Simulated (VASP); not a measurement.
# AlGePb (P-6m2) in VASP: a series of runs

AlGePb is run at these levels: PBEsol; tasks: single point, relaxation of cell and atoms.

All numbers are computed with VASP 6.6.1; they aren't measurements. Logs are shortened: lines on timing, memory, paths and dates and some standing lists are left out, and cuts for length are marked.

## Step 1: The cell of the first run

It takes space group P-6m2 (No. 187, hexagonal). The conventional cell has a = 4.290 Å, b = 4.290 Å, c = 4.444 Å, α = 90.00°, β = 90.00°, γ = 120.00°. Within 4.4 Å of Pb (site symmetry -6m2) lie 6 Ge at 3.33 Å and 6 Al at 3.33 Å and 6 Pb at 4.29 Å. Ge (site symmetry -6m2) has 3 Al at 2.48 Å within 3.3 Å. Al (site symmetry -6m2) has 3 Ge at 2.48 Å within 3.3 Å.

## Step 2: Single point, PBEsol

INCAR reads:

```
SYSTEM = AlGePb
PREC = Accurate
ENCUT = 520
EDIFF = 1E-6
ISMEAR = -1
SIGMA = 0.05
LREAL = .False.
LASPH = .True.
NELM = 80
ALGO = Normal
ISIF = 2
LWAVE = .False.
LCHARG = .False.
GGA = PS
NBANDS = 22
```

KPOINTS reads:

```
regular mesh
0
Gamma
  8 8 6
  0 0 0
```

POSCAR reads:

```
AlGePb
1.0
    4.2896883588      0.0000000000      0.0000000000
   -2.1448441794      3.7149790930      0.0000000000
    0.0000000000      0.0000000000      4.4441352733
Pb Ge Al
1 1 1
Direct
    0.0000000000      0.0000000000      0.0000000000
    0.3333333333      0.6666666667      0.5000000000
    0.6666666667      0.3333333333      0.5000000000
```

Potentials or basis: VASP PAW PBE potentials, release 64 (Pb_d, Ge_d, Al).

Launch:

```bash
> cat potpaw_PBE.64/Pb_d/POTCAR potpaw_PBE.64/Ge_d/POTCAR potpaw_PBE.64/Al/POTCAR > POTCAR
> mpirun -np 1 vasp_std > vasp.out
```

OUTCAR:

```text
SYSTEM = AlGePb
   PREC = Accurate
   ENCUT = 520
   EDIFF = 1E-6
   ISMEAR = -1
   LREAL = .False.
   LASPH = .True.
   NELM = 80
   ISIF = 2
   GGA = PS

 ion  position               nearest neighbor table
   1  0.000  0.000  0.000-   2 3.33   3 3.33   2 3.33   3 3.33   2 3.33   2 3.33   3 3.33   3 3.33
                             3 3.33   3 3.33   2 3.33   2 3.33
   2  0.333  0.667  0.500-   3 2.48   3 2.48   3 2.48   1 3.33   1 3.33   1 3.33   1 3.33   1 3.33
                             1 3.33
   3  0.667  0.333  0.500-   2 2.48   2 2.48   2 2.48   1 3.33   1 3.33   1 3.33   1 3.33   1 3.33
                             1 3.33

  LATTYP: Found a hexagonal cell.
 ALAT       =     4.2896883588
 C/A-ratio  =     1.0360042272

  Lattice vectors:

 A1 = (   4.2896883588,   0.0000000000,   0.0000000000)
 A2 = (  -2.1448441794,   3.7149790930,   0.0000000000)
 A3 = (   0.0000000000,   0.0000000000,   4.4441352733)

Analysis of symmetry for initial positions (statically):
=====================================================================
 Subroutine PRICEL returns:
 Original cell was already a primitive cell.

 Routine SETGRP: Setting up the symmetry group for a
 hexagonal supercell.

 Subroutine GETGRP returns: Found 12 space group operations
 (whereof 12 operations were pure point group operations)
 out of a pool of 24 trial point group operations.

The static configuration has the point symmetry D_3h.

Analysis of symmetry for dynamics (positions and initial velocities):
=====================================================================
 Subroutine PRICEL returns:
 Original cell was already a primitive cell.

 Routine SETGRP: Setting up the symmetry group for a
 hexagonal supercell.

 Subroutine GETGRP returns: Found 12 space group operations
 (whereof 12 operations were pure point group operations)
 out of a pool of 24 trial point group operations.

The dynamic configuration has the point symmetry D_3h.

 Subroutine INISYM returns: Found 12 space group operations
 (whereof 12 operations are pure point group operations),
 and found     1 'primitive' translations

----------------------------------------------------------------------------------------

                                     Primitive cell

  volume of cell :      70.8222

  direct lattice vectors                    reciprocal lattice vectors
     4.289688359  0.000000000  0.000000000     0.233117168  0.134590259  0.000000000
    -2.144844179  3.714979093  0.000000000     0.000000000  0.269180519  0.000000000
     0.000000000  0.000000000  4.444135273     0.000000000  0.000000000  0.225015653

  length of vectors
     4.289688359  4.289688359  4.444135273     0.269180519  0.269180519  0.225015653

  position of ions in fractional coordinates (direct lattice)
     0.000000000  0.000000000  0.000000000
     0.333333333  0.666666667  0.500000000
     0.666666667  0.333333333  0.500000000

  ion indices of the primitive-cell ions
   primitive index   ion index
                 1           1
                 2           2
                 3           3

----------------------------------------------------------------------------------------

 KPOINTS: regular mesh

Automatic generation of k-mesh.
 Grid dimensions read from file:
 generate k-points for:    8    8    6

 Generating k-lattice:

  Cartesian coordinates                     Fractional coordinates (reciprocal lattice)
     0.029139646  0.016823782  0.000000000     0.125000000  0.000000000  0.000000000
     0.000000000  0.033647565  0.000000000     0.000000000  0.125000000  0.000000000
     0.000000000  0.000000000  0.037502609     0.000000000  0.000000000  0.166666667

  Length of vectors
     0.033647565  0.033647565  0.037502609

  Shift w.r.t. Gamma in fractional coordinates (k-lattice)
     0.000000000  0.000000000  0.000000000

 Subroutine IBZKPT returns following result:
 ===========================================

 Found     40 irreducible k-points:

 Following reciprocal coordinates:
            Coordinates               Weight
  0.000000  0.000000  0.000000      1.000000
  0.125000 -0.000000  0.000000      6.000000
  0.250000 -0.000000  0.000000      6.000000
  0.375000 -0.000000  0.000000      6.000000
  0.500000 -0.000000  0.000000      3.000000
  0.125000  0.125000  0.000000      6.000000
[... 16 lines left out ...]
  0.250000 -0.000000  0.333333     12.000000
  0.375000 -0.000000  0.333333     12.000000
 [... further k-points ...]
   k-points           NKPTS =     40   k-points in BZ     NKDIM =     40   number of bands    NBANDS=     22
   number of dos      NEDOS =    301   number of ions     NIONS =      3
   total plane-waves  NPLWV =  36864
   dimension x,y,z NGX =    32 NGY =   32 NGZ =   36
   dimension x,y,z NGXF=    64 NGYF=   64 NGZF=   72
   ions per type =               1   1   1
   NGX,Y,Z   is equivalent  to a cutoff of  12.40, 12.40, 13.47 a.u.
   NGXF,Y,Z  is equivalent  to a cutoff of  24.80, 24.80, 26.93 a.u.
 SYSTEM =  AlGePb
   PREC   = accura    normal or accurate (medium, high low for compatibility)
   ISTART =      0    job   : 0-new  1-cont  2-samecut
   ICHARG =      2    charge: 1-file 2-atom 10-const
   ISPIN  =      1    spin polarized calculation?
   LNONCOLLINEAR =      F non collinear calculations
   LSORBIT =      F    spin-orbit coupling
   LASPH  =      T    aspherical Exc in radial PAW
   ENCUT  =  520.0 eV  38.22 Ry    6.18 a.u.   7.98  7.98  8.26*2*pi/ulx,y,z
   NELM   =     80;   NELMIN=  2; NELMDL= -5     # of ELM steps
   EDIFF  = 0.1E-05   stopping-criterion for ELM
   LREAL  =      F    real-space projection
   EDIFFG = 0.1E-04   stopping-criterion for IOM
   NSW    =      0    number of steps for IOM
   IBRION =     -1    ionic relax: 0-MD 1-quasi-New 2-CG
   NFREE  =      0    steps in history (QN), initial steepest desc. (CG)
   ISIF   =      2    stress and relaxation
   ISYM   =      2    0-nonsym 1-usesym 2-fastsym
   POTIM  = 0.5000    time-step for ionic-motion
   TEBEG  =    0.0;   TEEND  =   0.0 temperature during run
   PSTRESS=    0.0 pullay stress
   NELECT =      31.0000    total number of electrons
   NUPDOWN=      -1.0000    fix difference up-down
   EMIN   =  10.00;   EMAX   =-10.00  energy-range for DOS
   EFERMI =   0.00;   METHOD = LEGACY
   ISMEAR =    -1;   SIGMA  =   0.05  broadening in eV -4-tet -1-fermi 0-gaus
   EFERMI_NEDOS =   21; number of points for ismear=-14 and -15
   IALGO  =     38    algorithm
   IMIX   =      4    mixing-type and parameters
     AMIX     =   0.40;   BMIX     =  1.00
     AMIX_MAG =   1.60;   BMIX_MAG =  1.00
  volume/ion in A,a.u.               =      23.61       159.31
  Fermi-wavevector in a.u.,A,eV,Ry     =   1.243003  2.348936 21.021778  1.545057
  Thomas-Fermi vector in A             =   2.377333
   LORBIT       =      0    0 simple, 1 ext, 2 COOP (PROOUT), +10 PAW based schemes
   GGA     = PS    functional components
   LHFCALC =     F    Hartree Fock is set to
   AEXX    =    0.0000 exact exchange contribution
   IVDW    =     0    specifies the selected vdW correction
   LEPSILON=     F    determine dielectric tensor
   LRPA    =     F    only Hartree local field effects (RPA)
 non-spin polarized calculation
  energy-cutoff  :      520.00
  volume of cell :       70.82
 maximum number of plane-waves:      1924
 NGX is ok and might be reduce to    32
   NGX = 15   NGY = 15   NGZ = 17

 number of electron      30.9999995 magnetization

 Free energy of the ion-electron system (eV)
  ---------------------------------------------------
  ext. energy  EPLUGINS =         0.00000000
  ---------------------------------------------------
  free energy    TOTEN  =       -12.49574122 eV

  energy without entropy =      -12.48436038  energy(sigma->0) =      -12.49005080

 E-fermi :   6.5107     XC(G=0): -10.2261

 val. band max:        6.4568430816   @ k =   0.1250  -0.0000   0.0000
 cond. band min:       6.5180544737   @ k =   0.2500   0.1250   0.3333
 fundamental gap:      0.0612113921
 Fermi energy:         6.5107317319

 k-point     1 :       0.0000    0.0000    0.0000
  band No.  band energies     occupation
      1     -17.9880      2.00000
      2     -17.9653      2.00000
      3     -17.9653      2.00000
      4     -17.9586      2.00000
      5     -17.9586      2.00000
      6     -10.5974      2.00000
[... 14 lines left out ...]
     21      13.4475      0.00000
     22      13.4475      0.00000

 k-point     2 :       0.1250   -0.0000    0.0000
  band No.  band energies     occupation
      1     -17.9877      2.00000
      2     -17.9655      2.00000
      3     -17.9654      2.00000
      4     -17.9587      2.00000
      5     -17.9581      2.00000
      6     -10.5946      2.00000
[... 14 lines left out ...]
     21      12.4705      0.00000
     22      12.5659      0.00000

 k-point     3 :       0.2500   -0.0000    0.0000
  band No.  band energies     occupation
      1     -17.9868      2.00000
      2     -17.9659      2.00000
      3     -17.9656      2.00000
      4     -17.9589      2.00000
      5     -17.9568      2.00000
      6     -10.5909      2.00000
[... 14 lines left out ...]
     21      11.5558      0.00000
     22      12.8076      0.00000

 k-point     4 :       0.3750   -0.0000    0.0000
  band No.  band energies     occupation
      1     -17.9860      2.00000
      2     -17.9664      2.00000
      3     -17.9657      2.00000
      4     -17.9592      2.00000
      5     -17.9555      2.00000
      6     -10.5921      2.00000
[... 14 lines left out ...]
     21      12.7761      0.00000
     22      13.3661      0.00000

 k-point     5 :       0.5000   -0.0000    0.0000
  band No.  band energies     occupation
      1     -17.9857      2.00000
      2     -17.9665      2.00000
      3     -17.9658      2.00000
      4     -17.9593      2.00000
      5     -17.9550      2.00000
      6     -10.5934      2.00000
[... 417 lines left out ...]
 k-point    22 :       0.1250   -0.0000    0.3333
  band No.  band energies     occupation
      1     -17.9865      2.00000
      2     -17.9658      2.00000
      3     -17.9657      2.00000
      4     -17.9588      2.00000
      5     -17.9581      2.00000
      6     -10.5806      2.00000
[... 14 lines left out ...]
     21      10.4797      0.00000
     22      12.2084      0.00000

 k-point    23 :       0.2500   -0.0000    0.3333
  band No.  band energies     occupation
      1     -17.9857      2.00000
      2     -17.9664      2.00000
      3     -17.9658      2.00000
      4     -17.9589      2.00000
      5     -17.9569      2.00000
      6     -10.5940      2.00000
[... 14 lines left out ...]
     21      11.2583      0.00000
     22      13.5749      0.00000

 k-point    24 :       0.3750   -0.0000    0.3333
  band No.  band energies     occupation
      1     -17.9849      2.00000
      2     -17.9669      2.00000
      3     -17.9659      2.00000
      4     -17.9591      2.00000
      5     -17.9556      2.00000
      6     -10.6070      2.00000
[... 14 lines left out ...]
     21      12.8947      0.00000
     22      14.2916      0.00000

 [... further k-points ...]
[... 5 lines left out ...]
  --------------------------------------------------------------------------------------
  -------------------------------------------------------------------------------------
  Total       -0.0027430     -0.0027430      0.0016309      0.0000000      0.0000000      0.0000000
  in kB       -0.0620540     -0.0620540      0.0368940      0.0000000      0.0000000      0.0000000
  external PRESSURE =      -0.0290713 kB  Pullay stress =       0.0000000 kB

 VOLUME and BASIS-vectors are now :
 -----------------------------------------------------------------------------
  energy-cutoff  :      520.00
  volume of cell :       70.82
      direct lattice vectors                 reciprocal lattice vectors
     4.289688359  0.000000000  0.000000000     0.233117168  0.134590259  0.000000000
    -2.144844179  3.714979093  0.000000000     0.000000000  0.269180519  0.000000000
     0.000000000  0.000000000  4.444135273     0.000000000  0.000000000  0.225015653

 POSITION                                       TOTAL-FORCE (eV/Angst)
 -----------------------------------------------------------------------------------
      0.00000      0.00000      0.00000        -0.000000     -0.000000      0.000000
     -0.00000      2.47665      2.22207         0.000000     -0.000000      0.000000
      2.14484      1.23833      2.22207        -0.000000      0.000000      0.000000
 -----------------------------------------------------------------------------------
    total drift:                                0.000002     -0.000001     -0.000000

  FREE ENERGIE OF THE ION-ELECTRON SYSTEM (eV)
  ---------------------------------------------------
  free  energy   TOTEN  =       -12.4957412162 eV

  energy  without entropy=      -12.4843603807  energy(sigma->0) =      -12.49005080
```

Wall time 44 s (1 thread of Intel Xeon Platinum 8259CL at 2.50GHz (Skylake/Cascade Lake), shared host); peak memory 0.22 GiB.

What came out:

| Quantity | Value |
| --- | --- |
| Free energy | -12.4957 eV |
| Pressure | 0.0 GPa |

Caveat: the PAW data sets were made with another functional, which shifts forces and pressure a little; spin-orbit coupling is left out, which moves the levels of the heavy elements.

## Step 3: Relaxation of cell and atoms, PBEsol

This run uses another cell than the first one, of 20.59 Å³/atom, 0.872 times its volume.

INCAR reads:

```
  PREC = Accurate
  ENCUT = 600
  EDIFF = 1E-7
  ISMEAR = -1
  SIGMA = 0.05
  LREAL = F
  LASPH = T
  NELM = 100
  ALGO = Normal
  ISIF = 3
  LWAVE = F
  LCHARG = F
  GGA = PS
  IBRION = 2
  NSW = 90
  EDIFFG = -0.015
```

KPOINTS reads:

```
Automatic mesh
0
Gamma
  8 8 6
```

POSCAR reads:

```
AlGePb
1.0
    3.9650000000      0.0000000000      0.0000000000
   -1.9825000000      3.4337907260      0.0000000000
    0.0000000000      0.0000000000      4.5370000000
Pb Ge Al
1 1 1
Direct
    0.0000000000      0.0000000000      0.0000000000
    0.3333333330      0.6666666670      0.5000000000
    0.6666666670      0.3333333330      0.5000000000
```

Potentials or basis: VASP PAW PBE potentials, release 64 (Pb_d, Ge_d, Al).

Launch:

```bash
> cat potpaw_PBE.64/Pb_d/POTCAR potpaw_PBE.64/Ge_d/POTCAR potpaw_PBE.64/Al/POTCAR > POTCAR
> mpirun -np 1 vasp_std > vasp.out
```

Wall time 4.6 min (1 thread of Intel Xeon Platinum 8259CL at 2.50GHz (Skylake/Cascade Lake), shared host); peak memory 0.24 GiB.

Results (log left out):

- Free energy: -12.4941 eV
- Relaxed volume: 23.59 Å³/atom
- Relaxed cell: a = 4.290 Å, b = 4.290 Å, c = 4.442 Å, α = 90.00°, β = 90.00°, γ = 120.00°
- Space group after relaxing (to 0.05 Å): P-6m2 (No. 187)
- Energy gained by relaxing: 166.4 meV/atom
- Ionic steps: 11
- Pressure after relaxing: 0.0 GPa

Step by step:
```csv
step,energy change (eV),largest force (eV/Å),pressure (GPa),volume (Å³)
1,0.0000,0.0000,14.50,61.77
2,-0.3470,0.0000,-5.11,79.86
3,-0.4853,0.0000,-0.31,72.56
4,-0.4853,0.0000,-0.09,72.33
5,-0.4893,0.0000,-0.05,72.02
6,-0.4962,0.0000,0.08,71.26
7,-0.4952,0.0000,0.59,69.68
8,-0.4990,0.0000,0.26,70.58
9,-0.4990,0.0000,0.33,70.48
10,-0.4985,0.0000,-0.47,71.27
11,-0.4993,0.0000,0.01,70.78
```

Final structure:
```yaml
crystal:
  lattice:
    - [4.28958, 0.00000, 0.00000]
    - [-2.14479, 3.71489, 0.00000]
    - [0.00000, 0.00000, 4.44166]
  atoms:
    - { symbol: Pb, position: [0.00000, 0.00000, 0.00000] }
    - { symbol: Ge, position: [0.33333, 0.66667, 0.50000] }
    - { symbol: Al, position: [0.66667, 0.33333, 0.50000] }
```

Levels at points of the mesh, in eV from the Fermi level:
```csv
k point,band 12,band 13,band 14,band 15,band 16,band 17,band 18,band 19
"(0.00, 0.00, 0.00)",-6.18,-3.11,-1.29,-1.29,0.38,0.38,0.40,3.38
"(0.50, 0.00, 0.00)",-8.83,-4.51,-3.22,-0.65,0.17,0.33,1.61,3.57
"(0.00, 0.00, 0.50)",-9.64,-1.04,-1.04,0.06,0.76,2.12,2.12,2.79
"(0.50, 0.00, 0.50)",-8.36,-6.25,-4.18,-2.18,-0.79,0.48,0.93,6.44
```

Caveat: the PAW data sets were made with another functional, which shifts forces and pressure a little; spin-orbit coupling is left out, which moves the levels of the heavy elements.
